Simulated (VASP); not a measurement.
## A VASP study of ZnCdTeO (TPSS + D3): structure first, properties next

What structure does ZnCdTeO take at this level, and what are its properties? The steps: relaxing cell and atoms (TPSS + D3), second relaxation, single point with fields (TPSS + D3), bands along the symmetry lines (TPSS + D3), density of states (TPSS + D3), volume scan with TPSS + D3, fit for TPSS + D3, field gradients at the nuclei (TPSS + D3), vibrations at Γ (TPSS + D3) and density of states (TPSS + D3), changed input. The cell is invented: it takes the structure of a Materials Project entry for ZnCdSeS (space group 156 there), with some of its atoms replaced by other elements, volume scaled by an estimate. It may not be a known or stable phase. Left out of this account: 1 further run (core levels: core levels are not valid at this level).

Main program and level: VASP 6.6.1; TPSS with D3; plane waves and PAW (Te, Cd, Zn, O); invented cell.

## Step 1: Starting point

Before any relaxation, the start is as follows. The structure is trigonal, space group P3m1 (No. 156). Conventional cell: a = 3.954 Å, b = 3.954 Å, c = 6.573 Å, α = 90.00°, β = 90.00°, γ = 120.00°. Nearest to Te lie 3 Zn at 2.37 Å and 1 Cd at 2.46 Å. Cd has 1 Te at 2.46 Å and 3 O at 2.52 Å nearest. Zn has 3 Te at 2.37 Å and 1 O at 2.39 Å nearest. Nearest to O lie 1 Zn at 2.39 Å and 3 Cd at 2.52 Å. It derives from ZnCdSeS. it takes the structure of a Materials Project entry for ZnCdSeS (space group 156 there), with some of its atoms replaced by other elements, volume scaled by an estimate. Farther neighbours and most contacts between anions are not listed.

Structure file:

```
Te Cd Zn O
1.0
     3.95449    0.00000    0.00000
    -1.97724    3.42469    0.00000
     0.00000    0.00000    6.57327
Te Cd Zn O
1 1 1 1
Direct
  0.00000 0.00000 0.89196
  0.00000 0.00000 0.51697
  0.33333 0.66667 0.98950
  0.33333 0.66667 0.35357
```

## Step 2: Relaxing cell and atoms (TPSS + D3)

The start need not lie at this functional's minimum. ISIF = 3 frees volume, shape and positions, and EDIFFG sets the threshold on forces and stress at which the search stops. TPSS is an older meta-GGA. A dispersion term adds the long-range attraction that semilocal functionals lack. D3 makes the C6 coefficients depend on coordination; zero damping switches the term off at short range.

INCAR reads:

```
SYSTEM = ZnCdTeO
PREC = Accurate
ENCUT = 520
EDIFF = 1E-06
NELM = 100
ISMEAR = -1
SIGMA = 0.05
LREAL = .FALSE.
ALGO = Normal
METAGGA = TPSS
IVDW = 11
LASPH = .TRUE.
NBANDS = 24
LORBIT = 11
LWAVE = .FALSE.
LCHARG = .FALSE.
KPAR = 2
IBRION = 2
NSW = 60
ISIF = 3
EDIFFG = -0.01
```

POSCAR reads:

```
ZnCdTeO
1.0
    3.9544890000      0.0000000000      0.0000000000
   -1.9772450000      3.4246880000      0.0000000000
    0.0000000000      0.0000000000      6.5732720000
Te Cd Zn O
1 1 1 1
Direct
    0.0000000000      0.0000000000      0.8919620000
    0.0000000000      0.0000000000      0.5169700000
    0.3333333300      0.6666666700      0.9895030000
    0.3333333300      0.6666666700      0.3535650000
```

KPOINTS reads:

```
Automatic mesh
0
Gamma
8 8 4
0 0 0
```

The projector-augmented-wave data sets are Te, Cd, Zn and O (PBE family, release 64).

Launch:

```sh
> mpirun -np 2 vasp_std
```

The program printed:

```text
[banner, memory and clock lines left out]
running    2 mpi-ranks, on    1 nodes
 distrk:  each k-point on    1 cores,    2 groups
 distr:  one band on    1 cores,    1 groups

 POSCAR found type information on POSCAR TeCdZnO
 POSCAR found :  4 types and       4 ions
|                                                                             |
|               ----> ADVICE to this user running VASP <----                  |
|                                                                             |
|     You enforced a specific xc type in the INCAR file but a different       |
|     [... a line on the potential file left out ...]
|     I HOPE YOU KNOW WHAT YOU ARE DOING!                                     |
|                                                                             |

 LDA part: xc-table for (None), standard interpolation
 POSCAR, INCAR and KPOINTS ok, starting setup
 FFT: planning ... GRIDC
 FFT: planning ... GRID_SOFT
 FFT: planning ... GRID
 WAVECAR not read
 entering main loop
       N       E                     dE             d eps       ncg     rms          rms(c)
DAV:   1     0.243568260585E+03    0.24357E+03   -0.17158E+04  1680   0.158E+03
DAV:   2    -0.821737279300E+01   -0.25179E+03   -0.24298E+03  1816   0.382E+02
DAV:   3    -0.277588903901E+02   -0.19542E+02   -0.19390E+02  2064   0.109E+02
DAV:   4    -0.280362948565E+02   -0.27740E+00   -0.27721E+00  1912   0.136E+01
DAV:   5    -0.280402350808E+02   -0.39402E-02   -0.39401E-02  2176   0.146E+00    0.115E+01
DAV:   6    -0.395458000453E+02   -0.11506E+02   -0.76139E+01  1696   0.838E+01    0.123E+01
DAV:   7    -0.375660515426E+02    0.19797E+01   -0.18504E+00  1968   0.150E+01    0.905E+00
DAV:   8    -0.371461247992E+02    0.41993E+00   -0.93239E+00  1896   0.182E+01    0.565E+00
DAV:   9    -0.369845444879E+02    0.16158E+00   -0.40254E+00  1944   0.931E+00    0.221E+00
DAV:  10    -0.370079467685E+02   -0.23402E-01   -0.13347E+00  2248   0.682E+00    0.237E+00
DAV:  11    -0.369203794128E+02    0.87567E-01   -0.27532E-01  1896   0.260E+00    0.674E-01
DAV:  12    -0.369251236948E+02   -0.47443E-02   -0.94696E-02  1696   0.144E+00    0.351E-01
DAV:  13    -0.369252122899E+02   -0.88595E-04   -0.20195E-03  2056   0.350E-01    0.295E-01
DAV:  14    -0.369242936044E+02    0.91869E-03   -0.24822E-03  1728   0.229E-01    0.110E-01
DAV:  15    -0.369242694989E+02    0.24106E-04   -0.14673E-03  1960   0.194E-01    0.398E-02
DAV:  16    -0.369242923519E+02   -0.22853E-04   -0.40777E-05  1880   0.499E-02    0.308E-02
DAV:  17    -0.369242851091E+02    0.72428E-05   -0.35346E-05  1768   0.339E-02    0.148E-02
DAV:  18    -0.369242876900E+02   -0.25809E-05   -0.54190E-06  1584   0.172E-02    0.111E-02
DAV:  19    -0.369242882442E+02   -0.55422E-06   -0.51438E-07  1376   0.594E-03
   1 F= -.38367087E+02 E0= -.38367056E+02  d E =-.383671E+02
 curvature:   0.00 expect dE= 0.000E+00 dE for cont linesearch  0.000E+00
 trial: gam= 0.00000 g(F)=  0.172E+01 g(S)=  0.206E+00 ort = 0.000E+00 (trialstep = 0.100E+01)
 search vector abs. value=  0.193E+01
 bond charge predicted
       N       E                     dE             d eps       ncg     rms          rms(c)
DAV:   1    -0.385380623308E+02   -0.16138E+01   -0.92689E+02  1680   0.280E+02    0.186E+01
DAV:   2    -0.384493885283E+02    0.88674E-01   -0.25595E+01  2120   0.685E+01    0.692E+00
DAV:   3    -0.383170347487E+02    0.13235E+00   -0.10887E+00  1824   0.922E+00    0.583E+00
DAV:   4    -0.382368357654E+02    0.80199E-01   -0.12854E-01  1888   0.243E+00    0.381E+00
DAV:   5    -0.381719633531E+02    0.64872E-01   -0.12222E-01  2256   0.313E+00    0.762E-01
DAV:   6    -0.381725048901E+02   -0.54154E-03   -0.15222E-02  1752   0.993E-01    0.478E-01
DAV:   7    -0.381726153865E+02   -0.11050E-03   -0.13900E-03  2144   0.255E-01    0.285E-01
DAV:   8    -0.381728691552E+02   -0.25377E-03   -0.12576E-03  1832   0.237E-01    0.437E-02
DAV:   9    -0.381729360240E+02   -0.66869E-04   -0.17911E-04  2048   0.864E-02    0.321E-02
DAV:  10    -0.381730012521E+02   -0.65228E-04   -0.13371E-04  1792   0.606E-02    0.123E-02
DAV:  11    -0.381730134586E+02   -0.12207E-04   -0.23995E-05  2032   0.269E-02    0.717E-03
DAV:  12    -0.381730167190E+02   -0.32604E-05   -0.57312E-06  1536   0.165E-02    0.280E-03
DAV:  13    -0.381730197386E+02   -0.30196E-05   -0.98200E-06  1824   0.156E-02    0.243E-03
DAV:  14    -0.381730200829E+02   -0.34426E-06   -0.42705E-07  1456   0.412E-03
   2 F= -.39473708E+02 E0= -.39473093E+02  d E =-.110662E+01
[... from here on, the cycles between the ionic steps are left out ...]
   3 F= -.39585066E+02 E0= -.39584434E+02  d E =-.121798E+01
   4 F= -.39591871E+02 E0= -.39590003E+02  d E =-.122478E+01
   5 F= -.39890511E+02 E0= -.39889009E+02  d E =-.298640E+00
   6 F= -.40037901E+02 E0= -.40036198E+02  d E =-.446030E+00
   7 F= -.40200459E+02 E0= -.40199166E+02  d E =-.162558E+00
   8 F= -.40217592E+02 E0= -.40216443E+02  d E =-.179691E+00
   9 F= -.40291796E+02 E0= -.40290529E+02  d E =-.742037E-01
  10 F= -.40291798E+02 E0= -.40290532E+02  d E =-.742060E-01
  11 F= -.40299265E+02 E0= -.40297887E+02  d E =-.746676E-02
  12 F= -.40299281E+02 E0= -.40297896E+02  d E =-.748338E-02
  13 F= -.40301906E+02 E0= -.40300412E+02  d E =-.262463E-02
  14 F= -.40302081E+02 E0= -.40300531E+02  d E =-.279976E-02
  15 F= -.40303662E+02 E0= -.40301999E+02  d E =-.158059E-02
  16 F= -.40303778E+02 E0= -.40302075E+02  d E =-.169681E-02
  17 F= -.40304601E+02 E0= -.40302873E+02  d E =-.823095E-03
  18 F= -.40304603E+02 E0= -.40302874E+02  d E =-.825267E-03
  19 F= -.40304697E+02 E0= -.40302990E+02  d E =-.936967E-04
  20 F= -.40304720E+02 E0= -.40303031E+02  d E =-.116656E-03
  21 F= -.40304714E+02 E0= -.40303045E+02  d E =0.546345E-05
 trial-energy change:    0.000005  1 .order    0.000006   -0.000060    0.000072
 step:   0.7569(harm=  0.7569)  dis= 0.00058  next Energy=   -40.304734 (dE=-0.137E-04)
 bond charge predicted
       N       E                     dE             d eps       ncg     rms          rms(c)
DAV:   1    -0.389243594659E+02   -0.82073E-03   -0.93179E-03  1688   0.851E-01    0.807E-02
DAV:   2    -0.389243216752E+02    0.37791E-04   -0.54650E-04  2016   0.312E-01    0.316E-02
DAV:   3    -0.389243082738E+02    0.13401E-04   -0.25555E-05  2064   0.588E-02    0.211E-02
DAV:   4    -0.389243022885E+02    0.59853E-05   -0.64556E-06  1856   0.208E-02    0.937E-03
DAV:   5    -0.389242998563E+02    0.24322E-05   -0.78387E-07   952   0.118E-02    0.218E-03
DAV:   6    -0.389242993301E+02    0.52629E-06   -0.42846E-07   848   0.733E-03
  22 F= -.40304735E+02 E0= -.40303055E+02  d E =-.147665E-04
 curvature:  -0.59 expect dE=-0.126E-05 dE for cont linesearch -0.159E-06
 trial: gam= 0.00000 g(F)=  0.124E-05 g(S)=  0.907E-06 ort =-0.390E-05 (trialstep = 0.148E+01)
 search vector abs. value=  0.215E-05
 reached required accuracy - stopping structural energy minimisation
```

It took 17 min on 2 MPI ranks of Intel Xeon 6975P-C (Granite Rapids), shared host; peak memory 0.57 GiB; 35 min of CPU time.

Lines that name or quote the potential files are left out of all logs, and their timing lines are given in words.

OUTCAR, selected parts (step 2):

```text
ion  position               nearest neighbor table
   1  0.000  0.000  0.892-   3 2.37   3 2.37   3 2.37   2 2.46
   2  0.000  0.000  0.517-   1 2.46   4 2.52   4 2.52   4 2.52
   3  0.333  0.667  0.990-   1 2.37   1 2.37   1 2.37   4 2.39
   4  0.333  0.667  0.354-   3 2.39   2 2.52   2 2.52   2 2.52

  LATTYP: Found a hexagonal cell.
 ALAT       =     3.9544890000
 C/A-ratio  =     1.6622304424

 Subroutine GETGRP returns: Found  6 space group operations
 (whereof  6 operations were pure point group operations)

The static configuration has the point symmetry C_3v.

 Found     35 irreducible k-points:

   k-points           NKPTS =     35   k-points in BZ     NKDIM =     35   number of bands    NBANDS=     24

   dimension x,y,z NGX =    30 NGY =   30 NGZ =   50
   dimension x,y,z NGXF=    60 NGYF=   60 NGZF=  100

   ENCUT  =  520.0 eV  38.22 Ry    6.18 a.u.   7.35  7.35 12.22*2*pi/ulx,y,z

   NELECT =      36.0000    total number of electrons

 k-points in reciprocal lattice and weights: Automatic mesh
   0.00000000  0.00000000  0.00000000       0.004
   0.12500000  0.00000000  0.00000000       0.023
   0.25000000  0.00000000  0.00000000       0.023
   0.37500000  0.00000000  0.00000000       0.023
   0.50000000  0.00000000  0.00000000       0.012
   0.12500000  0.12500000  0.00000000       0.023
   0.25000000  0.12500000  0.00000000       0.047
   0.37500000  0.12500000  0.00000000       0.047
   0.25000000  0.25000000  0.00000000       0.023
[...]
0.25000000  0.25000000  0.50000000       0.023
   0.37500000  0.25000000  0.50000000       0.023

 Edisp (eV)   -1.38117

 average (electrostatic) potential at core
       1 -91.9103       2 -39.6624       3 -37.6592       4 -73.7755

 E-fermi :   3.3184

 k-point     1 :       0.0000    0.0000    0.0000
  band No.  band energies     occupation
    ...
     13      -2.5849      2.00000
     14       0.7618      2.00000
     15       0.7618      2.00000
     16       1.5596      2.00000
     17       2.0397      2.00000
     18       3.4303      0.19264
     19       3.4303      0.19264
     20       6.8457      0.00000
     21       9.0426      0.00000
     22       9.0426      0.00000
    ...

 k-point     2 :       0.1250    0.0000    0.0000
  band No.  band energies     occupation
    ...
     15       0.6348      2.00000
     16       1.5031      2.00000
     17       2.0858      2.00000
     18       2.8550      1.99981
     19       3.1743      1.89382
     20       7.4835      0.00000
     21       8.7401      0.00000
     22       9.4720      0.00000
     23      10.2862      0.00000
     24      10.9541      0.00000

 k-point     3 :       0.2500    0.0000    0.0000
  band No.  band energies     occupation
    ...
     14      -0.6183      2.00000
     15       0.3276      2.00000
     16       0.5262      2.00000
     17       1.3014      2.00000
     18       2.6710      2.00000
     19       3.7692      0.00024
     20       6.8645      0.00000
     21       8.3707      0.00000
     22       9.4233      0.00000
     23      10.0234      0.00000
    ...

 Edisp (eV)   -1.38044

  Total       0.00585     0.00585     0.00257    -0.00000     0.00000     0.00000
  in kB       0.10893     0.10893     0.04789    -0.00000     0.00000     0.00000
  external pressure =        0.09 kB  Pullay stress =        0.00 kB

  energy-cutoff  :      520.00
  volume of cell :       86.11
      direct lattice vectors                 reciprocal lattice vectors
     3.937340729  0.000000010  0.000000000     0.253978527  0.146634605 -0.000000000
    -1.968670854  3.409837155  0.000000000    -0.000000001  0.293269137 -0.000000000
     0.000000000  0.000000000  6.413523946    -0.000000000 -0.000000000  0.155920522

 POSITION                                       TOTAL-FORCE (eV/Angst)
 -----------------------------------------------------------------------------------
      0.00000      0.00000      5.64316         0.000000      0.000000      0.002408
      0.00000      0.00000      2.84897        -0.000000     -0.000000     -0.003790
     -0.00000      2.27322      0.40054        -0.000000     -0.000000     -0.000836
     -0.00000      2.27322      2.34383         0.000000      0.000000      0.002217
 -----------------------------------------------------------------------------------
    total drift:                                0.000010     -0.000019      0.010711

  FREE ENERGIE OF THE ION-ELECTRON SYSTEM (eV)
  ---------------------------------------------------
  free  energy   TOTEN  =       -40.3047346412 eV

  energy  without entropy=      -40.3013747439  energy(sigma->0) =      -40.30305469

 reached required accuracy - stopping structural energy minimisation

 total charge
# of ion       s       p       d       tot
------------------------------------------
    1        1.342   2.123   0.034   3.499
    2        0.365   0.226   9.575  10.166
    3        0.548   0.523   9.838  10.908
    4        1.547   3.338   0.000   4.885
--------------------------------------------------
tot          3.802   6.210  19.446  29.458

[... 3 further parts left out ...]
```

CONTCAR:

```
ZnCdTeO
   1.00000000000000
     3.9373407294887657    0.0000000095256263    0.0000000000000000
    -1.9686708543267453    3.4098371548415862    0.0000000000000000
     0.0000000000000000    0.0000000000000000    6.4135239461025844
  Te              Cd              Zn              O
     1     1     1     1
Direct
     0.0000000000000000    0.0000000000000000    0.8798838938270923
     0.0000000000000000    0.0000000000000000    0.4442127651585563
     0.3333333300000021    0.6666666699999979    0.0624524523159772
     0.3333333300000021    0.6666666699999979    0.3654508886983766
```

The k-mesh is coarse for a metal. The PAW data sets were made with PBE, which is usual practice but a small mismatch for other functionals. The run keeps the 6 symmetry operations of its start, so it cannot find a distortion of lower symmetry.

The steps of the relaxation:

```tsv
step	energy less that of the first step (eV)	largest force (eV/Å)	pressure (GPa)	volume (Å³)
1	0.0000	4.7825	3.96	89.02
2	-1.1066	2.3056	-4.55	96.29
3	-1.2180	1.9712	-6.02	98.74
4	-1.2248	1.3091	-7.85	103.77
5	-1.5234	3.1657	2.64	88.14
6	-1.6708	1.1524	-2.32	93.06
7	-1.8334	1.0568	-0.53	88.28
8	-1.8505	1.0030	0.66	86.21
9	-1.9247	0.2650	0.69	85.02
10	-1.9247	0.2676	0.68	85.02
11	-1.9322	0.1070	-0.34	86.40
12	-1.9322	0.1013	-0.38	86.47
13	-1.9348	0.0986	0.02	86.07
14	-1.9350	0.1092	0.16	85.93
15	-1.9366	0.0915	0.03	86.04
16	-1.9367	0.0829	-0.05	86.07
17	-1.9375	0.0229	0.04	86.02
18	-1.9375	0.0256	0.03	86.02
19	-1.9376	0.0164	-0.01	86.08
20	-1.9376	0.0121	-0.04	86.14
21	-1.9376	0.0175	0.05	86.06
22	-1.9376	0.0038	0.01	86.11
```

```tsv
conventional cell, symmetrised	before	after	change
a (Å)	3.954	3.937	-0.4 %
b (Å)	3.954	3.937	-0.4 %
c (Å)	6.573	6.414	-2.4 %
volume (Å³/atom)	22.26	21.53	-3.3 %
```

The atoms that moved most (Å, as changes of fractional coordinates times the final cell):

```tsv
atom	dx	dy	dz	length
Zn3	0.000	0.000	0.468	0.468
Cd2	0.000	0.000	-0.467	0.467
Te1	0.000	0.000	-0.077	0.077
O4	0.000	0.000	0.076	0.076
```

Final coordinates:

```cif
data_structure
_symmetry_space_group_name_H-M 'P 1'
_symmetry_Int_Tables_number 1
_cell_length_a 3.9373
_cell_length_b 3.9373
_cell_length_c 6.4135
_cell_angle_alpha 90.000
_cell_angle_beta 90.000
_cell_angle_gamma 120.000
_cell_volume 86.11
loop_
_atom_site_label
_atom_site_type_symbol
_atom_site_fract_x
_atom_site_fract_y
_atom_site_fract_z
_atom_site_occupancy
Te1 Te 0.00000 0.00000 0.87988 1
Cd2 Cd 0.00000 0.00000 0.44421 1
Zn3 Zn 0.33333 0.66667 0.06245 1
O4 O 0.33333 0.66667 0.36545 1
```

This step gave:

```
electrons                       : 36
bands                           : 24
irreducible k-points            : 35
symmetry operations             : 6
free energy (TOTEN)             : -40.30 eV
energy at zero smearing         : -40.30 eV
Fermi energy                    : 3.318 eV
pressure                        : 0.008858 GPa
metallic                        : yes
SCF cycles over all ionic steps : 193
```

It ends with a largest force of 0.004 eV/Å and a pressure of 0.01 GPa.

[end of part 1 of 6]

[Lines on the potential files, build, host, timing and source positions are cut from VASP's logs without a mark.]

[Logs are printed without paths, hosts, clocks, repeated set-up lines and the standing remarks that a program may print on its own settings, such as how far it seeks lower states.]

[Hosts, paths, dates, database ids (printed as entryN), source tags and the programs' standing remarks are cut or masked in the printed files.]

[A measured line is paired with the nearest computed mode of its activity, which favours agreement.]

[In band tables of VASP the shares of atoms and orbitals are scaled to a sum of 1 inside the atoms' spheres.]
